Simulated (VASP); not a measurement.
GeOs3:

```
Ge Os
1.0
     4.02715    0.00000    0.00000
     0.00000    4.02715    0.00000
     0.00000    0.00000    4.02715
Ge Os
1 3
Direct
  0.00000 0.00000 0.00000
  0.00000 0.50000 0.50000
  0.50000 0.00000 0.50000
  0.50000 0.50000 0.00000
```

The cell was built by a generator and needn't be a form met in nature.

- Program: VASP 6.6.1
- Task: relaxation of cell and atoms
- Functional: RPBE
- Potentials or basis: VASP PAW PBE potentials, release 64 (Ge_d, Os)
- Cutoff: 600 eV
- k mesh: 7 × 7 × 7
- Occupations: methfessel-paxton, width 0.1 eV
- Spin: no spin polarisation

At the start: pressure -22.1 GPa; volume 16.33 Å³/atom.

Question: How do energy, volume and symmetry change on relaxing?

Answer: Over 7 steps the energy falls by 117.2 meV/atom and the volume is 14.79 Å³/atom (-9.4 %); space group Pm-3m (No. 221, to 0.05 Å).

The path:
| step | energy change (eV) | largest force (eV/Å) | pressure (GPa) | volume (Å³) |
| --- | --- | --- | --- | --- |
| 1 | 0.0000 | 0.0000 | -22.05 | 65.31 |
| 2 | 3.5408 | 0.0000 | 126.57 | 46.29 |
| 3 | -0.4645 | 0.0000 | -2.48 | 59.68 |
| 4 | -0.4682 | 0.0000 | -0.93 | 59.32 |
| 5 | -0.4686 | 0.0000 | 0.12 | 59.11 |
| 6 | -0.4686 | 0.0000 | -0.16 | 59.19 |
| 7 | -0.4686 | 0.0000 | 0.06 | 59.15 |

Final structure:
```
CELL_PARAMETERS angstrom
3.89619 0.00000 0.00000
0.00000 3.89619 0.00000
0.00000 0.00000 3.89619
ATOMIC_POSITIONS crystal
Ge 0.00000 0.00000 0.00000
Os 0.00000 0.50000 0.50000
Os 0.50000 0.00000 0.50000
Os 0.50000 0.50000 0.00000
```

Caveat: the PAW data sets were made with another functional, which shifts forces and pressure a little.

The RPBE cell relaxation behind this (4 atoms in its input) needed 5.3 min of wall time on one MPI rank of AMD EPYC 7571. Command: `mpirun -np 1 vasp_std > vasp.out`. The host was shared with other jobs, which can slow a run.
